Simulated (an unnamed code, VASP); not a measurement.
## Hf3Ta8N6O6 (t-HfO2(111) on TaN(111), periodic, layer 4.7 A thick, Ta-terminated electrode) in two plane-wave programs

Aim: how closely do two programs agree when they are given the same cell, functional and k mesh? Of the first pair: The structure shown is the start of the unnamed-code relaxation below; VASP solves that cell, so the two are compared at the walk's first step.

Main program and level: unnamed code; plane waves, with VASP 6.6.1 beside it; PBE.

## 1. The starting structure

The cell holds 92 atoms: 32 Ta, 24 N, 24 O and 12 Hf. Its edges and angles: a = 6.251 Å, b = 10.827 Å, c = 16.683 Å, α = 90.0°, β = 90.0°, γ = 90.0°. It derives from TaN. As first built, before any earlier steps moved the atoms or strained the cell (in the runner's words): t-HfO2(111) slab, 2 repeats (4.7 A between outer planes), strained in the plane by up to 1.5 % to a cell of 68 A^2 of TaN(111) (4 repeats), Ta-terminated electrode; periodic, two interfaces; starting gap 1.9 A. Of 4 lateral registries the lowest after a short relaxation was kept. Relaxed with the MACE-MP-0b2 potential, the cell's length along the normal too. Lattice constants are starting values near those of PBE. The structure's axis is c.

## 2. The unnamed code: relaxation, PBE

The unnamed code runs on its default PAW (the set named soft_2) files.

The two programs are compared at the cell with which this relaxation starts, whose forces are those of its first step.

Input file input.yaml:

```yaml
crystal:
  lattice:
    - [6.25082, 0.0, 0.0]
    - [0.0, 10.82674, 0.0]
    - [0.0, 0.0, 16.68272]
  atoms:
    - { symbol: Ta, position: [0.25685, 0.41792, 0.02845] }
    - { symbol: "N", position: [0.25491, 0.59585, 0.08395] }
    - { symbol: Ta, position: [0.01565, 0.49548, 0.16224] }
    - { symbol: "N", position: [0.25332, 0.41678, 0.24213] }
    - { symbol: Ta, position: [0.25762, 0.5884, 0.30733] }
    - { symbol: "N", position: [0.04284, 0.50296, 0.39608] }
    - { symbol: Ta, position: [0.28575, 0.41407, 0.4793] }
    - { symbol: Ta, position: [0.47626, 0.66629, 0.99346] }
    - { symbol: "N", position: [0.51234, 0.8187, 0.07424] }
    - { symbol: Ta, position: [0.24522, 0.75737, 0.16346] }
    - { symbol: "N", position: [0.50729, 0.67361, 0.23207] }
    - { symbol: Ta, position: [0.48973, 0.8365, 0.30826] }
    - { symbol: "N", position: [0.25524, 0.73856, 0.3933] }
    - { symbol: Ta, position: [0.51963, 0.6737, 0.46486] }
    - { symbol: Ta, position: [0.25262, 0.91755, 0.02605] }
    - { symbol: "N", position: [0.24995, 0.09101, 0.08615] }
    - { symbol: Ta, position: [0.98683, 0.00217, 0.15858] }
    - { symbol: "N", position: [0.24762, 0.93238, 0.23703] }
    - { symbol: Ta, position: [0.23816, 0.09772, 0.32011] }
    - { symbol: "N", position: [0.99043, 0.04119, 0.40796] }
    - { symbol: Ta, position: [0.23864, 0.91998, 0.44039] }
    - { symbol: Ta, position: [0.47602, 0.15089, 0.99808] }
    - { symbol: "N", position: [0.50527, 0.30884, 0.0791] }
    - { symbol: Ta, position: [0.26365, 0.2558, 0.16636] }
    - { symbol: "N", position: [0.49267, 0.15155, 0.23681] }
    - { symbol: Ta, position: [0.50533, 0.32484, 0.31137] }
    - { symbol: "N", position: [0.24646, 0.26066, 0.39663] }
    - { symbol: Ta, position: [0.48358, 0.16925, 0.47011] }
    - { symbol: Ta, position: [0.74416, 0.42068, 0.03129] }
    - { symbol: "N", position: [0.73212, 0.59808, 0.07717] }
    - { symbol: Ta, position: [0.49989, 0.50519, 0.16444] }
    - { symbol: "N", position: [0.75367, 0.41645, 0.23575] }
    - { symbol: Ta, position: [0.73404, 0.58052, 0.30882] }
    - { symbol: "N", position: [0.48718, 0.5044, 0.3919] }
    - { symbol: Ta, position: [0.76338, 0.42446, 0.44579] }
    - { symbol: Ta, position: [0.0065, 0.63762, 0.9972] }
    - { symbol: "N", position: [0.99572, 0.80689, 0.06729] }
    - { symbol: Ta, position: [0.76268, 0.75571, 0.15721] }
    - { symbol: "N", position: [0.99367, 0.66119, 0.23392] }
    - { symbol: Ta, position: [0.01017, 0.82665, 0.30259] }
    - { symbol: "N", position: [0.75098, 0.74516, 0.38329] }
    - { symbol: Ta, position: [0.98693, 0.66762, 0.46362] }
    - { symbol: Ta, position: [0.76149, 0.92456, 0.01317] }
    - { symbol: "N", position: [0.73872, 0.09397, 0.07946] }
    - { symbol: Ta, position: [0.50471, 0.98871, 0.15578] }
    - { symbol: "N", position: [0.74887, 0.91673, 0.23707] }
    - { symbol: Ta, position: [0.76225, 0.08722, 0.3103] }
    - { symbol: "N", position: [0.50465, 0.01418, 0.38966] }
    - { symbol: Ta, position: [0.75684, 0.91634, 0.44144] }
    - { symbol: Ta, position: [0.00137, 0.16502, 0.01028] }
    - { symbol: "N", position: [0.99537, 0.32033, 0.08508] }
    - { symbol: Ta, position: [0.73821, 0.24701, 0.16902] }
    - { symbol: "N", position: [0.00763, 0.16646, 0.23356] }
    - { symbol: Ta, position: [0.99721, 0.33401, 0.31296] }
    - { symbol: "N", position: [0.74707, 0.24376, 0.39602] }
    - { symbol: Ta, position: [0.99879, 0.19988, 0.48268] }
    - { symbol: O, position: [0.47159, 0.09803, 0.59337] }
    - { symbol: O, position: [0.95183, 0.21287, 0.61201] }
    - { symbol: Hf, position: [0.7586, 0.06944, 0.65613] }
    - { symbol: Hf, position: [0.26907, 0.25441, 0.65334] }
    - { symbol: O, position: [0.19947, 0.06809, 0.69901] }
    - { symbol: O, position: [0.61109, 0.25137, 0.70096] }
    - { symbol: O, position: [0.80787, 0.06485, 0.78075] }
    - { symbol: O, position: [0.18904, 0.27084, 0.76915] }
    - { symbol: Hf, position: [0.14839, 0.09295, 0.81694] }
    - { symbol: Hf, position: [0.68651, 0.24771, 0.82673] }
    - { symbol: O, position: [0.44435, 0.14223, 0.87158] }
    - { symbol: O, position: [0.97369, 0.21849, 0.88882] }
    - { symbol: O, position: [0.41908, 0.41396, 0.60506] }
    - { symbol: O, position: [0.0145, 0.66545, 0.58903] }
    - { symbol: Hf, position: [0.76442, 0.38976, 0.62791] }
    - { symbol: Hf, position: [0.27743, 0.58666, 0.65242] }
    - { symbol: O, position: [0.05925, 0.43914, 0.65858] }
    - { symbol: O, position: [0.64455, 0.56621, 0.68595] }
    - { symbol: O, position: [0.8529, 0.41041, 0.79919] }
    - { symbol: O, position: [0.27718, 0.56649, 0.77629] }
    - { symbol: Hf, position: [0.14832, 0.42424, 0.85163] }
    - { symbol: Hf, position: [0.64214, 0.56016, 0.81055] }
    - { symbol: O, position: [0.48154, 0.39939, 0.83817] }
    - { symbol: O, position: [0.95426, 0.60425, 0.87273] }
    - { symbol: O, position: [0.46556, 0.72939, 0.58911] }
    - { symbol: O, position: [0.94473, 0.91484, 0.63385] }
    - { symbol: Hf, position: [0.76192, 0.75057, 0.6434] }
    - { symbol: Hf, position: [0.27859, 0.91764, 0.62298] }
    - { symbol: O, position: [0.23044, 0.76516, 0.70498] }
    - { symbol: O, position: [0.5695, 0.91245, 0.69209] }
    - { symbol: O, position: [0.82259, 0.75231, 0.76497] }
    - { symbol: O, position: [0.28969, 0.91872, 0.82637] }
    - { symbol: Hf, position: [0.14877, 0.7426, 0.8222] }
    - { symbol: Hf, position: [0.62517, 0.8885, 0.81828] }
    - { symbol: O, position: [0.49347, 0.71611, 0.86432] }
    - { symbol: O, position: [0.86438, 0.88991, 0.89713] }
kpoints:
  mp_grid: { grid: [3, 2, 1] }
hamiltonian:
  xc: pbe
scf:
  occupations: { method: fermi_dirac, width: 0.1 }
output:
  forces: true
relax:
  f_tol: 0.04
  max_steps: 150
  cell: { fix: [a, b, alpha, beta, gamma] }
```

Command:

```
> dft run input.yaml --threads 9 --pin off --max-ram 76800MiB --backend cuda --events-out ev --progress --plain --runs-dir out
```

Numbers of over 12 decimals in the logs are rounded to 6 here.

The log of the run:

```text
Engine: dft, x86_64-unknown-linux-gnu
Pseudopotentials: kind: paw
Pseudopotential: Ta, paw, valence charge 13, recommended cutoff 420 eV (normal), Ta.paw
Pseudopotential: N, paw, valence charge 5, recommended cutoff 420 eV (normal), N.paw
Pseudopotential: O, paw, valence charge 6, recommended cutoff 420 eV (normal), O.paw
Pseudopotential: Hf, paw, valence charge 26, recommended cutoff 420 eV (normal), Hf.paw
Functional definition: PBE
  parameter kappa = 0.804
  parameter beta = 0.066725
  exchange = pbe_x(kappa = kappa, mu = beta*pi^2/3)
  correlation = pbe_c(beta = beta)
device memory: the entry about to start is reckoned to put 20.1 GiB on a device that reports 67.8 GiB free
GPU FFT provider: cuFFT
GPU libraries: cuBLAS 13.8.2, cuFFT 12.4.0, cuSOLVER 12.3.4
Crystal: 92 atoms, lattice volume = 1129.020 Å³
Basis set: ecut = 420 eV, 22099 PW (Γ), exchange–correlation on 90×150×240 points (8 copies of the dense FFT grid, shifted against one another)
Bands: 596, of which v1, the nominal top of the filled ones, is band 496 counted from 1 (495 counted from 0)
Symmetry: 1 space group operations
Space group: P1 (ITA 1), of the structure as read, at distance tolerance 1.0e-4 Å
k-points: 4 of 6 (time reversal used)
Non-local potential: Ta, projectors of the file, l = 0: 3, l = 1: 2, l = 2: 2, l = 3: 1
Non-local potential: N, projectors of the file, l = 0: 2, l = 1: 2, l = 2: 1
Non-local potential: O, projectors of the file, l = 0: 2, l = 1: 2, l = 2: 1
Non-local potential: Hf, projectors of the file, l = 0: 3, l = 1: 2, l = 2: 2, l = 3: 3
PAW form: soft (Blöchl's): semilocal exchange-correlation on the pseudo side does not see the compensation charge
PAW one-centre angular grid: Ta, 590 points (default); XC on 64 Gauss nodes
PAW one-centre angular grid: N, 110 points (default); XC on 64 Gauss nodes
PAW one-centre angular grid: O, 110 points (default); XC on 64 Gauss nodes
PAW one-centre angular grid: Hf, 590 points (default); XC on 64 Gauss nodes
Initial density: superposition of atomic densities (neutral atoms: chi_scale 0, normalization atom), corrected by the library's trained network
Initial wavefunctions: pseudopotential atomic-orbital guess
GPU buffer pool allocated for 405000 grid points (all kernels)
GPU transforms: local potential and band sums: pruned to the plane-wave sphere, on 45×75×120
Functional: x = pbe(κ = 0.804, μ = 0.219515), c = pbe(β = 0.066725)
SCF iter   1: F=—  HF=-529409.552590 eV  |F-HF|=—  |Δ(HF+E_count)|=         —  Δρ=1.09e-2  dr2=1.60e1  ethr=1.77e-3  ⟨swp⟩=5.0  Hψ=8921  notcnv=0  defer=12
preconditioner: auto → Kerker (q_TF=auto, 2.670 Å⁻¹)  [metal: Δε(μ)=0.030 eV  Ē_g=11.407 eV  σ=0.100 eV  W_gap=0.07  n_scr=366 (ndim 8)  ℏωp=28.0 eV  f_vac=0.006  D(μ)=28.00/eV (n_scr^D=168)]
SCF iter   2: F=—  HF=-529409.183840 eV  |F-HF|=—  |Δ(HF+E_count)|=   3.69e-1  Δρ=6.30e-3  dr2=8.30e0  ethr=1.62e-3  ⟨swp⟩=1.0  Hψ=2744  notcnv=0  defer=14
SCF iter   3: F=—  HF=-529408.868078 eV  |F-HF|=—  |Δ(HF+E_count)|=   3.16e-1  Δρ=1.83e-3  dr2=9.95e-1  ethr=8.37e-4  ⟨swp⟩=2.0  Hψ=2346  notcnv=0  defer=18
SCF iter   4: F=—  HF=-529408.826181 eV  |F-HF|=—  |Δ(HF+E_count)|=   4.19e-2  Δρ=1.26e-3  dr2=3.05e-1  ethr=1.00e-4  ⟨swp⟩=1.0  Hψ=2324  notcnv=0  defer=18
SCF iter   5: F=—  HF=-529408.795246 eV  |F-HF|=—  |Δ(HF+E_count)|=   3.09e-2  Δρ=8.35e-4  dr2=8.59e-2  ethr=3.07e-5  ⟨swp⟩=2.0  Hψ=3338  notcnv=0  defer=58
SCF iter   6: F=—  HF=-529408.785958 eV  |F-HF|=—  |Δ(HF+E_count)|=   9.29e-3  Δρ=5.70e-4  dr2=2.16e-2  ethr=8.66e-6  ⟨swp⟩=2.0  Hψ=4172  notcnv=0  defer=58
SCF iter   7: F=—  HF=-529408.785575 eV  |F-HF|=—  |Δ(HF+E_count)|=   3.83e-4  Δρ=2.67e-4  dr2=2.52e-3  ethr=2.18e-6  ⟨swp⟩=2.0  Hψ=4169  notcnv=0  defer=58
SCF iter   8: F=—  HF=-529408.776763 eV  |F-HF|=—  |Δ(HF+E_count)|=   8.81e-3  Δρ=1.11e-4  dr2=3.35e-4  ethr=2.54e-7  ⟨swp⟩=2.0  Hψ=3517  notcnv=0  defer=58
SCF iter   9: F=—  HF=-529408.776687 eV  |F-HF|=—  |Δ(HF+E_count)|=   7.62e-5  Δρ=5.12e-5  dr2=7.10e-5  ethr=3.38e-8  ⟨swp⟩=2.0  Hψ=4181  notcnv=0  defer=58
SCF iter  10: F=—  HF=-529408.781741 eV  |F-HF|=—  |Δ(HF+E_count)|=   5.05e-3  Δρ=3.17e-5  dr2=2.07e-5  ethr=7.16e-9  ⟨swp⟩=3.0  Hψ=4270  notcnv=0  defer=61
SCF iter  11: F=—  HF=-529408.781727 eV  |F-HF|=—  |Δ(HF+E_count)|=   1.37e-5  Δρ=1.36e-5  dr2=4.73e-6  ethr=2.09e-9  ⟨swp⟩=3.0  Hψ=4215  notcnv=0  defer=61
SCF iter  12: F=—  HF=-529408.781727 eV  |F-HF|=—  |Δ(HF+E_count)|=   3.86e-7  Δρ=6.97e-6  dr2=1.60e-6  ethr=4.77e-10  ⟨swp⟩=2.0  Hψ=4166  notcnv=0  defer=61
SCF iter  13: F=—  HF=-529408.781727 eV  |F-HF|=—  |Δ(HF+E_count)|=   5.70e-8  Δρ=2.81e-6  dr2=3.73e-7  ethr=1.62e-10  ⟨swp⟩=2.0  Hψ=4166  notcnv=0  defer=61
SCF iter  14: F=—  HF=-529408.781727 eV  |F-HF|=—  |Δ(HF+E_count)|=   2.27e-8  Δρ=1.45e-6  dr2=1.46e-7  ethr=1.01e-11  ⟨swp⟩=4.0  Hψ=7180  notcnv=0
[...]
--- Relaxed structure (26 steps of the walk, 23 accepted, 1 SCFs on fresh bases) ---
  F+E_penalty+E_count = -529413.74193700 eV   max|allowed force component| = 3.366e-2 eV/Å   (the final SCF, on the basis selected at the relaxed cell)
  cell:  # Å, volume = 1131.1120 Å³
    - [6.25082, 0, 0]
    - [0, 10.82674, 0]
    - [0, 0, 16.713635]
  atoms:
    - { symbol: Ta, position: [0.241416, 0.419262, 0.029036] }
    - { symbol: N, position: [0.247304, 0.604445, 0.087515] }
    - { symbol: Ta, position: [-0.00855742, 0.500631, 0.153658] }
    - { symbol: N, position: [0.245412, 0.447106, 0.239550] }
    - { symbol: Ta, position: [0.237948, 0.603611, 0.317523] }
    - { symbol: N, position: [0.023746, 0.510494, 0.391722] }
    - { symbol: Ta, position: [0.270515, 0.421485, 0.477443] }
    - { symbol: Ta, position: [0.496598, 0.658487, 0.998555] }
    - { symbol: N, position: [0.483193, 0.827705, 0.071978] }
    - { symbol: Ta, position: [0.238941, 0.769178, 0.159687] }
    - { symbol: N, position: [0.504524, 0.677081, 0.233015] }
    - { symbol: Ta, position: [0.482302, 0.844854, 0.311978] }
    - { symbol: N, position: [0.233076, 0.751943, 0.397105] }
    - { symbol: Ta, position: [0.501156, 0.672153, 0.470539] }
    - { symbol: Ta, position: [0.259256, 0.907957, -0.011338] }
    - { symbol: N, position: [0.238328, 0.110191, 0.092041] }
    - { symbol: Ta, position: [0.996781, -0.003926, 0.149749] }
    - { symbol: N, position: [0.246737, 0.943462, 0.235799] }
    - { symbol: Ta, position: [0.248512, 0.109910, 0.312583] }
    - { symbol: N, position: [1.001446, 0.022511, 0.388285] }
    - { symbol: Ta, position: [0.242662, 0.925143, 0.444175] }
    - { symbol: Ta, position: [0.475247, 0.161355, 0.999055] }
    - { symbol: N, position: [0.495365, 0.317848, 0.083422] }
    - { symbol: Ta, position: [0.248097, 0.264442, 0.168246] }
    - { symbol: N, position: [0.502369, 0.161628, 0.232975] }
    - { symbol: Ta, position: [0.490570, 0.339481, 0.308466] }
    - { symbol: N, position: [0.241275, 0.267481, 0.392650] }
    - { symbol: Ta, position: [0.494739, 0.179866, 0.472051] }
    - { symbol: Ta, position: [0.736677, 0.413243, 0.019746] }
    - { symbol: N, position: [0.740371, 0.599608, 0.088039] }
    - { symbol: Ta, position: [0.492074, 0.502350, 0.152399] }
    - { symbol: N, position: [0.739088, 0.438828, 0.236221] }
    - { symbol: Ta, position: [0.756033, 0.595882, 0.316342] }
    - { symbol: N, position: [0.480199, 0.514383, 0.386234] }
    - { symbol: Ta, position: [0.752019, 0.424700, 0.443159] }
    - { symbol: Ta, position: [-0.012972, 0.648363, 1.002252] }
    - { symbol: N, position: [1.026032, 0.823128, 0.063459] }
    - { symbol: Ta, position: [0.754626, 0.770956, 0.149694] }
    - { symbol: N, position: [0.987662, 0.672726, 0.230510] }
    - { symbol: Ta, position: [0.00534418, 0.843624, 0.306876] }
    - { symbol: N, position: [0.749552, 0.752111, 0.385284] }
    - { symbol: Ta, position: [0.991740, 0.664625, 0.477119] }
    - { symbol: Ta, position: [0.753737, 0.922162, 0.015923] }
    - { symbol: N, position: [0.733797, 0.097952, 0.085481] }
    - { symbol: Ta, position: [0.480154, 0.997598, 0.146927] }
    - { symbol: N, position: [0.735735, 0.926689, 0.234088] }
    - { symbol: Ta, position: [0.746781, 0.083774, 0.316404] }
    - { symbol: N, position: [0.488110, 0.024731, 0.388758] }
    - { symbol: Ta, position: [0.739705, 0.919198, 0.447494] }
    - { symbol: Ta, position: [-0.012546, 0.168178, 0.0058356] }
    - { symbol: N, position: [0.988055, 0.319753, 0.086350] }
    - { symbol: Ta, position: [0.739716, 0.263563, 0.168074] }
    - { symbol: N, position: [-0.013689, 0.162542, 0.232429] }
    - { symbol: Ta, position: [0.993295, 0.341761, 0.307416] }
    - { symbol: N, position: [0.743038, 0.246434, 0.385334] }
    - { symbol: Ta, position: [0.988375, 0.185640, 0.471879] }
    - { symbol: O, position: [0.515276, 0.177954, 0.593132] }
    - { symbol: O, position: [0.935976, 0.184375, 0.593804] }
    - { symbol: Hf, position: [0.734686, 0.062438, 0.660382] }
    - { symbol: Hf, position: [0.221436, 0.241187, 0.640276] }
    - { symbol: O, position: [0.212582, 0.043608, 0.695204] }
    - { symbol: O, position: [0.696114, 0.244632, 0.715757] }
    - { symbol: O, position: [0.796246, 0.032083, 0.784415] }
    - { symbol: O, position: [0.194958, 0.248079, 0.759842] }
    - { symbol: Hf, position: [0.177939, 0.065538, 0.817472] }
    - { symbol: Hf, position: [0.715407, 0.249014, 0.835763] }
    - { symbol: O, position: [0.428048, 0.173735, 0.873746] }
    - { symbol: O, position: [1.004596, 0.188909, 0.885660] }
    - { symbol: O, position: [0.386429, 0.409307, 0.604064] }
    - { symbol: O, position: [0.022146, 0.678595, 0.599247] }
    - { symbol: Hf, position: [0.726532, 0.369887, 0.616451] }
    - { symbol: Hf, position: [0.246339, 0.564368, 0.660131] }
    - { symbol: O, position: [0.021875, 0.416537, 0.653778] }
    - { symbol: O, position: [0.647886, 0.546888, 0.687455] }
    - { symbol: O, position: [0.905195, 0.408215, 0.837786] }
    - { symbol: O, position: [0.208442, 0.542075, 0.782524] }
    - { symbol: Hf, position: [0.219652, 0.365320, 0.857051] }
    - { symbol: Hf, position: [0.725545, 0.556482, 0.808265] }
    - { symbol: O, position: [0.522066, 0.407988, 0.825208] }
    - { symbol: O, position: [0.935762, 0.663510, 0.885076] }
    - { symbol: O, position: [0.437884, 0.693402, 0.588658] }
    - { symbol: O, position: [0.918762, 0.911771, 0.631103] }
    - { symbol: Hf, position: [0.726108, 0.749540, 0.637364] }
    - { symbol: Hf, position: [0.233194, 0.873016, 0.624479] }
    - { symbol: O, position: [0.253206, 0.751265, 0.719108] }
    - { symbol: O, position: [0.540420, 0.912089, 0.658352] }
    - { symbol: O, position: [0.789914, 0.748147, 0.758407] }
    - { symbol: O, position: [0.365957, 0.908169, 0.849378] }
    - { symbol: Hf, position: [0.217819, 0.716056, 0.836728] }
    - { symbol: Hf, position: [0.697417, 0.869299, 0.846410] }
    - { symbol: O, position: [0.524471, 0.676670, 0.872781] }
    - { symbol: O, position: [0.988075, 0.913988, 0.904157] }
```

The job ended after 72 s (1 × NVIDIA H100 80GB HBM3 with 9 threads of AMD EPYC 7R13 (Zen 3), shared host; peak memory 1.5 GiB).

[end of part 1 of 2]

[Lines on the potential files, build, host, timing and source positions are cut from VASP's logs without a mark.]

[Logs are printed without paths, hosts, clocks, repeated set-up lines and the standing remarks that a program may print on its own settings, such as how far it seeks lower states.]

[Hosts, paths, dates, database ids (printed as entryN), source tags and the programs' standing remarks are cut or masked in the printed files.]

[VASP runs that did not converge can be left out without a line of their own.]
